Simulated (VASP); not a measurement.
# EuMn2P2 (P1) in VASP: further runs

Runs on EuMn2P2. Level: PBE+U. Tasks: single point.

All numbers are computed with VASP 6.6.1; they aren't measurements. Logs are shortened: lines on timing, memory, paths and dates and some standing lists are left out, and cuts for length are marked.

### Step 1. The cell of the first run

The typed cell holds 5 atoms: a = 4.195 Å, b = 4.210 Å, c = 7.122 Å, α = 89.85°, β = 89.98°, γ = 59.84°.

### Step 2. Single point, PBE+U, collinear spin, ferrimagnetic start

File INCAR:

```
SYSTEM = EuMn2P2
PREC = Accurate
ENCUT = 520
EDIFF = 1E-7
ISMEAR = -1
SIGMA = 0.1
LREAL = .FALSE.
LASPH = .TRUE.
NELM = 150
ALGO = Normal
ISIF = 2
LWAVE = .FALSE.
LCHARG = .FALSE.
ISPIN = 2
MAGMOM = 7.46 -0.01 -0.05 3.65 -3.69
LORBIT = 11
LMAXMIX = 6
LDAU = .TRUE.
LDAUTYPE = 1
LDAUL = 3 -1 -1
LDAUU = 4.62 0 0
LDAUJ = 0.65 0 0
LDAUPRINT = 1
GGA = PE
NBANDS = 38
```

File KPOINTS:

```
Automatic mesh
0
Gamma
  5 5 3
  0 0 0.5
```

File POSCAR:

```
EuMn2P2
1.0
    2.0882770000      3.6377320000      0.0007840000
   -2.1040570000      3.6468430000      0.0054120000
   -0.0078580000      0.0060740000      7.1224170000
Eu P Mn
1 2 2
Direct
    0.0333950000      0.9848170000      0.0105820000
    0.3964620000      0.2971920000      0.2705820000
    0.6543040000      0.7167170000      0.7495980000
    0.3512640000      0.2471730000      0.6365560000
    0.7020340000      0.7181030000      0.3305740000
```

Potentials or basis: VASP PAW PBE potentials, release 64 (Eu, P, Mn_pv).

Command:

```sh
$ cat potpaw_PBE.64/Eu/POTCAR potpaw_PBE.64/P/POTCAR potpaw_PBE.64/Mn_pv/POTCAR > POTCAR
$ mpirun -np 1 vasp_std > vasp.out
```

OUTCAR:

```text
SYSTEM = EuMn2P2
   PREC = Accurate
   ENCUT = 520
   EDIFF = 1E-7
   ISMEAR = -1
   LREAL = .FALSE.
   LASPH = .TRUE.
   NELM = 150
   ISIF = 2
   ISPIN = 2
   LORBIT = 11
   GGA = PE

 ion  position               nearest neighbor table
   1  0.033  0.985  0.011-   3 2.93   2 2.96   3 3.01   2 3.08   2 3.11   5 3.15   3 3.24   5 3.34

   2  0.396  0.297  0.271-   5 2.15   5 2.57   4 2.63   5 2.69   1 2.96   1 3.08   1 3.11
   3  0.654  0.717  0.750-   4 2.10   4 2.70   1 2.93   4 2.95   5 2.99   1 3.01   1 3.24
   4  0.351  0.247  0.637-   3 2.10   2 2.63   3 2.70   5 2.93   3 2.95
   5  0.702  0.718  0.331-   2 2.15   2 2.57   2 2.69   4 2.93   3 2.99   1 3.15   1 3.34

  LATTYP: Found a triclinic cell.
 ALAT       =     4.2102908469
 B/A-ratio  =     0.9962541441
 C/A-ratio  =     1.6916702868
 COS(alpha) =     0.0003772326
 COS(beta)  =     0.0025754460
 COS(gamma) =     0.5023960119

  Lattice vectors:

 A1 = (   2.1040570000,  -3.6468430000,  -0.0054120000)
 A2 = (  -2.0882770000,  -3.6377320000,  -0.0007840000)
 A3 = (   0.0078580000,  -0.0060740000,  -7.1224170000)

Analysis of symmetry for initial positions (statically):
=====================================================================
 Subroutine PRICEL returns:
 Original cell was already a primitive cell.

 Routine SETGRP: Setting up the symmetry group for a
 triclinic supercell.

 Subroutine GETGRP returns: Found  1 space group operations
 (whereof  1 operations were pure point group operations)
 out of a pool of  2 trial point group operations.

The static configuration has the point symmetry C_1 .

Analysis of symmetry for dynamics (positions and initial velocities):
=====================================================================
 Subroutine PRICEL returns:
 Original cell was already a primitive cell.

 Routine SETGRP: Setting up the symmetry group for a
 triclinic supercell.

 Subroutine GETGRP returns: Found  1 space group operations
 (whereof  1 operations were pure point group operations)
 out of a pool of  2 trial point group operations.

The dynamic configuration has the point symmetry C_1 .

Analysis of structural, dynamic, and magnetic symmetry:
=====================================================================
 Subroutine PRICEL returns:
 Original cell was already a primitive cell.

 Routine SETGRP: Setting up the symmetry group for a
 triclinic supercell.

 Subroutine GETGRP returns: Found  1 space group operations
[... 136 lines left out ...]
   U (eV)           for each species LDAUU =   4.6  0.0  0.0
   J (eV)           for each species LDAUJ =   0.7  0.0  0.0
   GGA     = PE    functional components
   LHFCALC =     F    Hartree Fock is set to
   AEXX    =    0.0000 exact exchange contribution
   IVDW    =     0    specifies the selected vdW correction
   LEPSILON=     F    determine dielectric tensor
   LRPA    =     F    only Hartree local field effects (RPA)
 spin polarized calculation
  energy-cutoff  :      520.00
  volume of cell :      108.76
 maximum number of plane-waves:      2946
   NGX = 15   NGY = 15   NGZ = 27

atom =   1  type =  1  l = 3

 onsite density matrix

spin component  1

  0.9665  0.0013  0.0017 -0.0028 -0.0015  0.0012 -0.0004
  0.0013  0.9437  0.0014  0.0028  0.0017 -0.0021  0.0012
  0.0017  0.0014  0.9575  0.0044 -0.0033 -0.0006  0.0006
 -0.0028  0.0028  0.0044  0.9627 -0.0027 -0.0011 -0.0003
 -0.0015  0.0017 -0.0033 -0.0027  0.9657  0.0026 -0.0003
  0.0012 -0.0021 -0.0006 -0.0011  0.0026  0.9323 -0.0000
 -0.0004  0.0012  0.0006 -0.0003 -0.0003 -0.0000  0.9680

spin component  2

  0.0012 -0.0002  0.0000  0.0008  0.0001 -0.0001  0.0000
 -0.0002  0.0025 -0.0002 -0.0004 -0.0005 -0.0002  0.0001
  0.0000 -0.0002  0.0017 -0.0000  0.0004 -0.0003 -0.0001
  0.0008 -0.0004 -0.0000  0.0014 -0.0000  0.0002 -0.0000
  0.0001 -0.0005  0.0004 -0.0000  0.0013 -0.0002 -0.0000
 -0.0001 -0.0002 -0.0003  0.0002 -0.0002  0.0023 -0.0001
  0.0000  0.0001 -0.0001 -0.0000 -0.0000 -0.0001  0.0008

 occupancies and eigenvectors

  o =  0.0005  v =  0.0000  0.0000  0.0000  0.0000  0.0000  0.0000  0.0000  0.7280 -0.0757  0.0243 -0.6646 -0.1254  0.0746  0.0261      0.0000  0.0000  0.0000  0.0000  0.0000  0.0000  0.0000  0.0000  0.0000  0.0000  0.0000  0.0000  0.0000  0.0000
  o =  0.0008  v =  0.0000  0.0000  0.0000  0.0000  0.0000  0.0000  0.0000 -0.0329 -0.0068  0.1149  0.0147  0.0252  0.1059  0.9867      0.0000  0.0000  0.0000  0.0000  0.0000  0.0000  0.0000  0.0000  0.0000  0.0000  0.0000  0.0000  0.0000  0.0000
  o =  0.0010  v =  0.0000  0.0000  0.0000  0.0000  0.0000  0.0000  0.0000 -0.1303 -0.1913  0.4521  0.0506 -0.8579 -0.0500 -0.0318      0.0000  0.0000  0.0000  0.0000  0.0000  0.0000  0.0000  0.0000  0.0000  0.0000  0.0000  0.0000  0.0000  0.0000
  o =  0.0015  v =  0.0000  0.0000  0.0000  0.0000  0.0000  0.0000  0.0000  0.1623  0.4357  0.7193  0.1486  0.2470  0.4086 -0.1277      0.0000  0.0000  0.0000  0.0000  0.0000  0.0000  0.0000  0.0000  0.0000  0.0000  0.0000  0.0000  0.0000  0.0000
  o =  0.0019  v =  0.0000  0.0000  0.0000  0.0000  0.0000  0.0000  0.0000  0.6007  0.2817 -0.1871  0.6268 -0.2012 -0.2938  0.0711      0.0000  0.0000  0.0000  0.0000  0.0000  0.0000  0.0000  0.0000  0.0000  0.0000  0.0000  0.0000  0.0000  0.0000
  o =  0.0026  v =  0.0000  0.0000  0.0000  0.0000  0.0000  0.0000  0.0000  0.0459 -0.0622 -0.4152  0.1833 -0.2493  0.8511 -0.0382      0.0000  0.0000  0.0000  0.0000  0.0000  0.0000  0.0000  0.0000  0.0000  0.0000  0.0000  0.0000  0.0000  0.0000
  o =  0.0030  v =  0.0000  0.0000  0.0000  0.0000  0.0000  0.0000  0.0000 -0.2503  0.8274 -0.2387 -0.3269 -0.2899 -0.0550  0.0434      0.0000  0.0000  0.0000  0.0000  0.0000  0.0000  0.0000  0.0000  0.0000  0.0000  0.0000  0.0000  0.0000  0.0000
  o =  0.9317  v =  0.0436 -0.1851 -0.0056 -0.0052  0.0844 -0.9781  0.0058  0.0000  0.0000  0.0000  0.0000  0.0000  0.0000  0.0000      0.0000  0.0000  0.0000  0.0000  0.0000  0.0000  0.0000  0.0000  0.0000  0.0000  0.0000  0.0000  0.0000  0.0000
  o =  0.9433  v = -0.0652  0.9600 -0.0598 -0.1586 -0.0820 -0.1908 -0.0473  0.0000  0.0000  0.0000  0.0000  0.0000  0.0000  0.0000      0.0000  0.0000  0.0000  0.0000  0.0000  0.0000  0.0000  0.0000  0.0000  0.0000  0.0000  0.0000  0.0000  0.0000
  o =  0.9542  v = -0.2048 -0.0298  0.8534 -0.4635  0.1082  0.0032 -0.0477  0.0000  0.0000  0.0000  0.0000  0.0000  0.0000  0.0000      0.0000  0.0000  0.0000  0.0000  0.0000  0.0000  0.0000  0.0000  0.0000  0.0000  0.0000  0.0000  0.0000  0.0000
  o =  0.9614  v =  0.3372  0.1986  0.3191  0.5754  0.6427  0.0280  0.0063  0.0000  0.0000  0.0000  0.0000  0.0000  0.0000  0.0000      0.0000  0.0000  0.0000  0.0000  0.0000  0.0000  0.0000  0.0000  0.0000  0.0000  0.0000  0.0000  0.0000  0.0000
  o =  0.9678  v =  0.6986  0.0192  0.0167 -0.3580 -0.0675  0.0271  0.6146  0.0000  0.0000  0.0000  0.0000  0.0000  0.0000  0.0000      0.0000  0.0000  0.0000  0.0000  0.0000  0.0000  0.0000  0.0000  0.0000  0.0000  0.0000  0.0000  0.0000  0.0000
  o =  0.9682  v = -0.5904  0.0301 -0.0612  0.1182  0.2180 -0.0090  0.7650  0.0000  0.0000  0.0000  0.0000  0.0000  0.0000  0.0000      0.0000  0.0000  0.0000  0.0000  0.0000  0.0000  0.0000  0.0000  0.0000  0.0000  0.0000  0.0000  0.0000  0.0000
  o =  0.9698  v =  0.0389  0.0496  0.4028  0.5355 -0.7136 -0.0733  0.1801  0.0000  0.0000  0.0000  0.0000  0.0000  0.0000  0.0000      0.0000  0.0000  0.0000  0.0000  0.0000  0.0000  0.0000  0.0000  0.0000  0.0000  0.0000  0.0000  0.0000  0.0000

 number of electron      52.9999995 magnetization       7.0012522

 Free energy of the ion-electron system (eV)
  ---------------------------------------------------
  ext. energy  EPLUGINS =         0.00000000
  ---------------------------------------------------
  free energy    TOTEN  =       -41.38102992 eV

  energy without entropy =      -41.28246924  energy(sigma->0) =      -41.33174958

 E-fermi :   4.7077     XC(G=0): -10.0511

 val. band max:        4.7010838778   @ k =   0.2000  -0.0000   0.1667
 cond. band min:       4.7362253773   @ k =   0.0000   0.0000   0.1667
 fundamental gap:      0.0351414995
 Fermi energy:         4.7076748483

 spin component 1

 k-point     1 :       0.0000    0.0000    0.1667
  band No.  band energies     occupation
      1     -45.6533      1.00000
      2     -45.4605      1.00000
      3     -45.4013      1.00000
      4     -41.5785      1.00000
      5     -41.4759      1.00000
      6     -41.4577      1.00000
[... 1961 lines left out ...]
     37      11.5076      0.00000
     38      11.7749      0.00000

 [... further k-points ...]
[... 5 lines left out ...]
  --------------------------------------------------------------------------------------
  -------------------------------------------------------------------------------------
  Total        3.2398380     -1.1821870     -3.3701434     -2.9309677     -1.5950683      2.0791461
  in kB       47.7286625    -17.4157482    -49.6482963    -43.1784457    -23.4982355     30.6295759
  external PRESSURE =      -6.4451273 kB  Pullay stress =       0.0000000 kB

 VOLUME and BASIS-vectors are now :
 -----------------------------------------------------------------------------
  energy-cutoff  :      520.00
  volume of cell :      108.76
      direct lattice vectors                 reciprocal lattice vectors
     2.088277000  3.637732000  0.000784000     0.238830235  0.137793603  0.000145986
    -2.104057000  3.646843000  0.005412000    -0.238233817  0.136760624 -0.000379467
    -0.007858000  0.006074000  7.122417000     0.000154734 -0.000119086  0.140402049

 POSITION                                       TOTAL-FORCE (eV/Angst)
 -----------------------------------------------------------------------------------
     -2.00246      3.71302      0.08073        -0.162822      0.185651     -0.319152
      0.20049      2.52768      1.92912        -2.358731      1.033665      0.423561
     -0.14754      4.99849      5.34334         3.119832     -1.366568     -0.059422
      0.20847      2.18307      4.53543        -2.845308      1.656149     -1.657272
     -0.04749      5.17463      2.35892         2.247030     -1.508897      1.612286
 -----------------------------------------------------------------------------------
    total drift:                                0.000684     -0.000846      0.001276

  FREE ENERGIE OF THE ION-ELECTRON SYSTEM (eV)
  ---------------------------------------------------
  free  energy   TOTEN  =       -41.3810299228 eV

  energy  without entropy=      -41.2824692398  energy(sigma->0) =      -41.33174958

 total charge

# of ion       s       p       d       f       tot
--------------------------------------------------
    1        2.035   5.767   0.336   6.700  14.838
    2        1.024   1.515   0.000   0.000   2.539
    3        1.038   1.496   0.000   0.000   2.534
    4        0.297   6.228   4.994   0.000  11.518
    5        0.301   6.226   5.001   0.000  11.527
--------------------------------------------------
tot          4.694  21.231  10.331   6.700  42.956

 magnetization (x)

# of ion       s       p       d       f       tot
--------------------------------------------------
    1       -0.012  -0.114   0.072   6.678   6.625
    2       -0.001   0.002   0.000   0.000   0.000
    3       -0.008  -0.058   0.000   0.000  -0.066
    4        0.050   0.049   3.611   0.000   3.710
    5       -0.054  -0.049  -3.592   0.000  -3.695
--------------------------------------------------
tot         -0.026  -0.170   0.092   6.678   6.574
```

It took 15 min on 1 thread of Intel Xeon 6975P-C (Granite Rapids), shared host; peak memory 0.47 GiB.

What came out:

| Quantity | Value |
| --- | --- |
| Free energy | -41.3810 eV |
| Pressure | -0.6 GPa |
| Largest force | 3.686 eV/Å |
| Band gap on the k mesh | zero (filled and empty bands overlap) |
| Net moment | 7.00 μB per cell |
| Site moments | Eu +6.62; P +0.00, -0.07; Mn +3.71, -3.69 μB |
| Valence electrons inside the program's atomic spheres | Eu 14.84; P 2.54, 2.53; Mn 11.52, 11.53 |

Forces in eV/Å, atoms in the order of the input:
```
Eu  -0.163  0.186 -0.319
P   -2.359  1.034  0.424
P    3.120 -1.367 -0.059
Mn  -2.845  1.656 -1.657
Mn   2.247 -1.509  1.612
```

Eigenvalues of the final occupation matrices:
| site | spin | trace | eigenvalues |
| --- | --- | --- | --- |
| site 1 f | 1 | 6.70 | 0.93 0.94 0.95 0.96 0.97 0.97 0.97 |
| site 1 f | 2 | 0.01 | 0.00 0.00 0.00 0.00 0.00 0.00 0.00 |

Caveat: the stress differs along the axes, from -5 to 5 GPa; spin-orbit coupling is left out, which moves the levels of the heavy elements; forces of over 1 eV/Å act on the atoms, so gaps and moduli don't describe the material at rest.

### Step 3. Single point, PBE+U, collinear spin, ferrimagnetic start

File INCAR:

```
SYSTEM = EuMn2P2
  PREC = Accurate
  ENCUT = 520
  EDIFF = 1E-6
  ISMEAR = -1
  SIGMA = 0.1
  LREAL = .False.
  LASPH = .True.
  NELM = 150
  ALGO = Normal
  ISIF = 2
  LWAVE = .False.
  LCHARG = .False.
  ISPIN = 2
  MAGMOM = 7 0 0 -4.5 4.5
  LORBIT = 11
  LMAXMIX = 6
  LDAU = .True.
  LDAUTYPE = 1
  LDAUL = 3 -1 -1
  LDAUU = 4.62 0 0
  LDAUJ = 0.65 0 0
  LDAUPRINT = 1
  GGA = PE
  NBANDS = 38
```

KPOINTS is that of step 2.

POSCAR is that of step 2.

Potentials or basis: VASP PAW PBE potentials, release 64 (Eu, P, Mn_pv).

Command:

```sh
$ cat potpaw_PBE.64/Eu/POTCAR potpaw_PBE.64/P/POTCAR potpaw_PBE.64/Mn_pv/POTCAR > POTCAR
$ mpirun -np 1 vasp_std > vasp.out
```

Wall time 8.3 min (1 thread of Intel Xeon 6975P-C (Granite Rapids), shared host); peak memory 0.46 GiB.

Results (log left out):

* Free energy: -41.3248 eV
* Pressure: -0.5 GPa
* Largest force: 3.650 eV/Å
* Net moment: 6.95 μB per cell
* Site moments: Eu +6.63; P -0.04, +0.03; Mn -3.70, +3.69 μB
* Valence electrons inside the program's atomic spheres: Eu 14.85; P 2.54, 2.53; Mn 11.52, 11.53

Forces on the atoms (eV/Å):
```
Eu  -0.201  0.214 -0.502
P   -2.333  1.034  0.386
P    3.150 -1.391 -0.095
Mn  -2.854  1.663 -1.553
Mn   2.238 -1.520  1.764
```

Stress tensor (GPa, compression positive):
```
 4.79 -4.24  3.10
-4.24 -1.57 -2.47
 3.10 -2.47 -4.76
```

Levels at points of the mesh, in eV from the Fermi level:
Spin up:
```
           k point  band 27  band 28  band 29  band 30  band 31  band 32  band 33  band 34
(0.00, 0.00, 0.50)    -0.61    -0.55    -0.04     0.33     0.79     0.92     1.34     1.84
```
Spin down:
```csv
k point,band 19,band 20,band 21,band 22,band 23,band 24,band 25,band 26,band 27,band 28
"(0.00, 0.00, 0.50)",-2.49,-2.24,-1.28,-0.25,0.34,0.65,0.88,1.58,2.12,2.47
```

Eigenvalues of the final occupation matrices:
```csv
site,spin,trace,eigenvalues
site 1 f,1,6.71,0.94 0.95 0.96 0.96 0.96 0.97 0.97
site 1 f,2,0.01,0.00 0.00 0.00 0.00 0.00 0.00 0.00
```

Caveat: the stress differs along the axes, from -5 to 5 GPa; spin-orbit coupling is left out, which moves the levels of the heavy elements; forces of over 1 eV/Å act on the atoms, so gaps and moduli don't describe the material at rest.

The gap in the log of VASP goes by the Fermi energy; the results here count the filled bands.